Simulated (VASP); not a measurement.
BeO (wurtzite): the LDA gap over mesh and path against the volume, with shape and ions relaxed at each volume; LDA's own equilibrium is at 6.668 Å³/atom. VASP (PAW), 520 eV cut-off, 11×11×6 Γ-centred mesh, Gaussian smearing of 0.050 eV, potentials Be O.  Fit the value as a straight line in ln V.

```tsv
V (Å³/atom)	LDA gap over mesh and path (eV)
6.067	8.948
6.268	8.616
6.468	8.259
6.668	7.925
6.868	7.609
7.068	7.311
```

Task: Fit the rows as the text says and predict the value at 5.867.

Result: The slope against ln V is -10.80 eV, the volume deformation potential of this gap. The line misses the rows by up to 0.015 and gives 9.316 at 5.867. The run gave 8.972, -0.344 from the line, so the form doesn't hold that far.

Left out are failed runs and those whose mesh is unfit for this quantity.

The compound is BeO in the wurtzite structure.
